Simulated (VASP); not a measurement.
# WSeS in VASP: settings compared, part 2 of 2

VASP 6.6.1. The steps go on from the part before.

### Step 5. Relaxation of cell and atoms, PBE

This run uses another cell than the first one, of 65.15 Å³/atom, 0.846 times its volume.

Contents of INCAR:

```
  PREC = Accurate
  ENCUT = 600
  EDIFF = 1E-7
  ISMEAR = 0
  SIGMA = 0.03
  LREAL = False
  LASPH = True
  NELM = 80
  ALGO = Normal
  ISIF = 3
  LWAVE = False
  LCHARG = False
  GGA = PE
  IBRION = 2
  NSW = 90
  EDIFFG = -0.005
  LATTICE_CONSTRAINTS = .TRUE. .TRUE. .FALSE.
```

Contents of KPOINTS:

```
regular mesh
0
Gamma
  12 12 1
```

Contents of POSCAR:

```
WSeS                                    
1.0
    3.2535428707      0.0000000000      0.0000000000
   -1.6267714353      2.8176507805      0.0000000000
    0.0000000000      0.0000000000     21.3211447300
  W               S               Se            
     1     1     1
Direct
     0.0000000000000000    0.0000000000000000    0.5027888781947494
     0.3333333300000021    0.6666666699999979    0.5748578596507181
     0.3333333300000021    0.6666666699999979    0.4223532621545326
```

Potentials or basis: VASP PAW PBE potentials, release 64 (W_sv, S, Se).

Run with:

```
> cat potpaw_PBE.64/W_sv/POTCAR potpaw_PBE.64/S/POTCAR potpaw_PBE.64/Se/POTCAR > POTCAR
> mpirun -np 1 vasp_std > vasp.out
```

OUTCAR:

```text
PREC = Accurate
   ENCUT = 600
   EDIFF = 1E-7
   ISMEAR = 0
   LREAL = False
   LASPH = True
   NELM = 80
   ISIF = 3
   GGA = PE
   IBRION = 2
   NSW = 90
   EDIFFG = -0.005

 ion  position               nearest neighbor table
   1  0.000  0.000  0.503-   2 2.43   2 2.43   2 2.43   3 2.54   3 2.54   3 2.54
   2  0.333  0.667  0.575-   1 2.43   1 2.43   1 2.43
   3  0.333  0.667  0.422-   1 2.54   1 2.54   1 2.54

  LATTYP: Found a hexagonal cell.
 ALAT       =     3.2535428707
 C/A-ratio  =     6.5532084799

  Lattice vectors:

 A1 = (   3.2535428707,   0.0000000000,   0.0000000000)
 A2 = (  -1.6267714353,   2.8176507805,   0.0000000000)
 A3 = (   0.0000000000,   0.0000000000,  21.3211447300)

Analysis of symmetry for initial positions (statically):
=====================================================================
 Subroutine PRICEL returns:
 Original cell was already a primitive cell.

 Routine SETGRP: Setting up the symmetry group for a
 hexagonal supercell.

 Subroutine GETGRP returns: Found  6 space group operations
 (whereof  6 operations were pure point group operations)
 out of a pool of 24 trial point group operations.

The static configuration has the point symmetry C_3v.

Analysis of symmetry for dynamics (positions and initial velocities):
=====================================================================
 Subroutine PRICEL returns:
 Original cell was already a primitive cell.

 Routine SETGRP: Setting up the symmetry group for a
 hexagonal supercell.

 Subroutine GETGRP returns: Found  6 space group operations
 (whereof  6 operations were pure point group operations)
 out of a pool of 24 trial point group operations.

The dynamic configuration has the point symmetry C_3v.

 Subroutine INISYM returns: Found  6 space group operations
 (whereof  6 operations are pure point group operations),
 and found     1 'primitive' translations

----------------------------------------------------------------------------------------

                                     Primitive cell

  volume of cell :     195.4583

  direct lattice vectors                    reciprocal lattice vectors
     3.253542871  0.000000000  0.000000000     0.307357253  0.177452793  0.000000000
    -1.626771435  2.817650781  0.000000000     0.000000000  0.354905586  0.000000000
     0.000000000  0.000000000 21.321144730     0.000000000  0.000000000  0.046901797

  length of vectors
     3.253542871  3.253542873 21.321144730     0.354905586  0.354905586  0.046901797

  position of ions in fractional coordinates (direct lattice)
     0.000000000  0.000000000  0.502788878
     0.333333330  0.666666670  0.574857860
     0.333333330  0.666666670  0.422353262

  ion indices of the primitive-cell ions
   primitive index   ion index
                 1           1
                 2           2
                 3           3

----------------------------------------------------------------------------------------

 KPOINTS: regular mesh

Automatic generation of k-mesh.
 Grid dimensions read from file:
 generate k-points for:   12   12    1

 Generating k-lattice:

  Cartesian coordinates                     Fractional coordinates (reciprocal lattice)
     0.025613104  0.014787733  0.000000000     0.083333333  0.000000000  0.000000000
     0.000000000  0.029575465  0.000000000     0.000000000  0.083333333  0.000000000
     0.000000000  0.000000000  0.046901797     0.000000000  0.000000000  1.000000000

  Length of vectors
     0.029575465  0.029575465  0.046901797

  Shift w.r.t. Gamma in fractional coordinates (k-lattice)
     0.000000000  0.000000000  0.000000000

 Subroutine IBZKPT returns following result:
 ===========================================

 Found     19 irreducible k-points:

 Following reciprocal coordinates:
            Coordinates               Weight
  0.000000  0.000000  0.000000      1.000000
  0.083333  0.000000  0.000000      6.000000
  0.166667  0.000000  0.000000      6.000000
  0.250000 -0.000000  0.000000      6.000000
  0.333333  0.000000  0.000000      6.000000
  0.416667  0.000000  0.000000      6.000000
[... 11 lines left out ...]
  0.333333  0.250000  0.000000     12.000000
  0.333333  0.333333  0.000000      2.000000
   k-points           NKPTS =     19   k-points in BZ     NKDIM =     19   number of bands    NBANDS=     17
   number of dos      NEDOS =    301   number of ions     NIONS =      3
   total plane-waves  NPLWV = 141120
   dimension x,y,z NGX =    28 NGY =   28 NGZ =  180
   dimension x,y,z NGXF=    56 NGYF=   56 NGZF=  360
   ions per type =               1   1   1
   NGX,Y,Z   is equivalent  to a cutoff of  14.31, 14.31, 14.04 a.u.
   NGXF,Y,Z  is equivalent  to a cutoff of  28.61, 28.61, 28.07 a.u.
 SYSTEM =  unknown system
   PREC   = accura    normal or accurate (medium, high low for compatibility)
   ISTART =      0    job   : 0-new  1-cont  2-samecut
   ICHARG =      2    charge: 1-file 2-atom 10-const
   ISPIN  =      1    spin polarized calculation?
   LNONCOLLINEAR =      F non collinear calculations
   LSORBIT =      F    spin-orbit coupling
   LASPH  =      T    aspherical Exc in radial PAW
   ENCUT  =  600.0 eV  44.10 Ry    6.64 a.u.   6.50  6.50 42.58*2*pi/ulx,y,z
   NELM   =     80;   NELMIN=  2; NELMDL= -5     # of ELM steps
   EDIFF  = 0.1E-06   stopping-criterion for ELM
   LREAL  =      F    real-space projection
   EDIFFG = -.5E-02   stopping-criterion for IOM
   NSW    =     90    number of steps for IOM
   IBRION =      2    ionic relax: 0-MD 1-quasi-New 2-CG
   NFREE  =      1    steps in history (QN), initial steepest desc. (CG)
   ISIF   =      3    stress and relaxation
   ISYM   =      2    0-nonsym 1-usesym 2-fastsym
   POTIM  = 0.5000    time-step for ionic-motion
   TEBEG  =    0.0;   TEEND  =   0.0 temperature during run
   PSTRESS=    0.0 pullay stress
   NELECT =      26.0000    total number of electrons
   NUPDOWN=      -1.0000    fix difference up-down
   EMIN   =  10.00;   EMAX   =-10.00  energy-range for DOS
   EFERMI =   0.00;   METHOD = LEGACY
   ISMEAR =     0;   SIGMA  =   0.03  broadening in eV -4-tet -1-fermi 0-gaus
   EFERMI_NEDOS =   21; number of points for ismear=-14 and -15
   IALGO  =     38    algorithm
   IMIX   =      4    mixing-type and parameters
     AMIX     =   0.40;   BMIX     =  1.00
     AMIX_MAG =   1.60;   BMIX_MAG =  1.00
  volume/ion in A,a.u.               =      65.15       439.67
  Fermi-wavevector in a.u.,A,eV,Ry     =   0.835695  1.579235  9.502123  0.698386
  Thomas-Fermi vector in A             =   1.949296
   LORBIT       =      0    0 simple, 1 ext, 2 COOP (PROOUT), +10 PAW based schemes
   GGA     = PE    functional components
   LHFCALC =     F    Hartree Fock is set to
   AEXX    =    0.0000 exact exchange contribution
   IVDW    =     0    specifies the selected vdW correction
   LEPSILON=     F    determine dielectric tensor
   LRPA    =     F    only Hartree local field effects (RPA)
 conjugate gradient relaxation of ions
 non-spin polarized calculation
 Gauss-broadening in eV      SIGMA  =   0.03
  energy-cutoff  :      600.00
  volume of cell :      195.46
 maximum number of plane-waves:      6577
 NGX is ok and might be reduce to    28
   NGX = 13   NGY = 13   NGZ = 85

--------------------------------------- Ionic step        1  -------------------------------------------

 number of electron      25.9999999 magnetization

 Free energy of the ion-electron system (eV)
  ---------------------------------------------------
  ext. energy  EPLUGINS =         0.00000000
  ---------------------------------------------------
  free energy    TOTEN  =       -22.61977664 eV

  energy without entropy =      -22.61977664  energy(sigma->0) =      -22.61977664

------------------------ aborting loop because EDIFF is reached ----------------------------------------

  FORCE on cell =-STRESS in cart. coord.  units (eV):
  Direction    XX          YY          ZZ          XY          YZ          ZX
  --------------------------------------------------------------------------------------
  -------------------------------------------------------------------------------------
  Total        0.0009534      0.0009534     -0.0045081      0.0000000     -0.0000000      0.0000000
  in kB        0.0078152      0.0078152     -0.0369531      0.0000000     -0.0000000      0.0000000
  external PRESSURE =      -0.0071076 kB  Pullay stress =       0.0000000 kB
[... 59 lines left out ...]
  energy  without entropy=      -22.6197762745  energy(sigma->0) =      -22.61977627

--------------------------------------- Ionic step        3  -------------------------------------------

 number of electron      25.9999999 magnetization

 Free energy of the ion-electron system (eV)
  ---------------------------------------------------
  ext. energy  EPLUGINS =         0.00000000
  ---------------------------------------------------
  free energy    TOTEN  =       -22.61977761 eV

  energy without entropy =      -22.61977761  energy(sigma->0) =      -22.61977761

 E-fermi :  -1.7736     XC(G=0):  -3.6800

 val. band max:       -1.9768348243   @ k =   0.3333   0.3333   0.0000
 cond. band min:      -0.2823787146   @ k =   0.3333   0.3333   0.0000
 fundamental gap:      1.6944561097
 Fermi energy:        -1.7735879925

 k-point     1 :       0.0000    0.0000    0.0000
  band No.  band energies     occupation
      1     -76.0141      2.00000
      2     -40.2394      2.00000
      3     -40.1138      2.00000
      4     -40.1138      2.00000
      5     -16.6941      2.00000
      6     -15.2156      2.00000
[... 9 lines left out ...]
     16       1.1593      0.00000
     17       1.1593      0.00000
[... 388 lines left out ...]
  FREE ENERGIE OF THE ION-ELECTRON SYSTEM (eV)
  ---------------------------------------------------
  free  energy   TOTEN  =       -22.6197776052 eV

  energy  without entropy=      -22.6197776052  energy(sigma->0) =      -22.61977761

 reached required accuracy - stopping structural energy minimisation
```

It took 2.1 min on 1 thread of Intel Xeon Platinum 8488C (Sapphire Rapids), shared host; peak memory 0.45 GiB.

What came out:

- Free energy: -22.6198 eV
- Energy gained by relaxing: 0.0 meV/atom
- Ionic steps: 3
- Band gap on the k mesh: 1.69 eV, direct

Final structure:
```
W S Se
1.0
     3.25357    0.00000    0.00000
    -1.62678    2.81767    0.00000
     0.00000    0.00000   21.32114
W S Se
1 1 1
Direct
  0.00000 0.00000 0.50280
  0.33333 0.66667 0.57485
  0.33333 0.66667 0.42235
```

Caveat: spin-orbit coupling is left out, which moves the levels of the heavy elements.

### Step 6. Relaxation of cell and atoms, PBEsol

Contents of INCAR:

```
SYSTEM = WSeS
PREC = Accurate
ENCUT = 600
EDIFF = 1E-6
ISMEAR = 0
SIGMA = 0.03
LREAL = .FALSE.
LASPH = .TRUE.
NELM = 80
ALGO = Normal
ISIF = 3
LWAVE = .FALSE.
LCHARG = .FALSE.
GGA = PS
IBRION = 2
NSW = 90
EDIFFG = -0.01
LATTICE_CONSTRAINTS = .TRUE. .TRUE. .FALSE.
```

Contents of KPOINTS:

```
Automatic mesh
0
G
  12 12 1
  0 0 0
```

Contents of POSCAR:

```
WSeS
1.0
    3.5375667200      0.0000000000      0.0000000000
   -1.7687833600      3.0636226500      0.0000000000
    0.0000000000      0.0000000000     21.3211447300
W S Se
1 1 1
Direct
    0.0000000000      0.0000000000      0.5000000000
    0.3333333300      0.6666666700      0.5778838300
    0.3333333300      0.6666666700      0.4221161700
```

Potentials or basis: VASP PAW PBE potentials, release 64 (W_sv, S, Se).

Run with:

```
> cat potpaw_PBE.64/W_sv/POTCAR potpaw_PBE.64/S/POTCAR potpaw_PBE.64/Se/POTCAR > POTCAR
> mpirun -np 1 vasp_std > vasp.out
```

Wall time 8.4 min (1 thread of AMD EPYC 9R45 (Zen 5), shared host); peak memory 0.44 GiB.

The run converged. Its results:

```yaml
Free_energy: -24.2162 eV
Relaxed_volume: 63.36 Å³/atom
Relaxed_cell: a = 3.208 Å, b = 3.208 Å, c = 21.321 Å, α = 90.00°, β = 90.00°, γ = 120.00°
Space_group_after_relaxing_to_0.05_Å: P3m1 (No. 156)
Energy_gained_by_relaxing: 403.1 meV/atom
Ionic_steps: 14
Largest_force_after_relaxing: 0.006 eV/Å
Band_gap_on_the_k_mesh: 1.82 eV, indirect (least direct gap 1.83 eV)
```

Forces in eV/Å, atoms in the order of the input:
```
W    0.000  0.000  0.002
S    0.000  0.000  0.004
Se   0.000  0.000 -0.006
```

The path:
```
step  energy change (eV)  largest force (eV/Å)  pressure (GPa)  volume (Å³)
   1              0.0000                2.8550           -6.02       231.07
   2             -0.1940                4.3145           11.52       165.33
   3             -1.1956                0.7243            0.01       192.45
   4             -1.1968                0.6856            0.24       191.62
   5             -1.1966                0.6627            0.45       190.87
   6             -1.1977                0.8150            0.15       190.53
   7             -1.2062                0.2849            0.28       190.69
   8             -1.2083                0.0084           -0.18       191.35
   9             -1.2084                0.0442           -0.10       191.23
  10             -1.2092                0.0448            0.00       190.29
  11             -1.2092                0.0515            0.01       190.18
  12             -1.2092                0.0542            0.01       190.14
  13             -1.2092                0.0388            0.00       190.01
  14             -1.2093                0.0065            0.02       190.07
```

Final structure:
```xyz
3
Lattice="3.2084 0.0000 0.0000 -1.6042 2.7785 0.0000 0.0000 0.0000 21.3211" Properties=species:S:1:pos:R:3 pbc="T T T"
W    -1.6042    2.7785   10.7191
S     0.0000    1.8524   12.2526
Se    0.0000    1.8524    9.0101
```

Levels at points of the mesh, in eV from the valence-band top:
```tsv
k point	band 9	band 10	band 11	band 12	band 13	band 14	band 15	band 16	band 17
(0.00, 0.00, 0.00)	-2.68	-2.30	-1.22	-1.22	-0.15	3.03	3.03	3.31	3.31
(0.50, 0.00, 0.00)	-4.32	-3.23	-2.17	-0.94	-0.93	2.79	3.08	3.91	4.71
```

Caveat: the volume moved by over 15 % at a fixed basis, so the end points are rough; the PAW data sets were made with another functional, which shifts forces and pressure a little; spin-orbit coupling is left out, which moves the levels of the heavy elements. A hybrid or GW would open this gap; PBEsol tends to underestimate it.
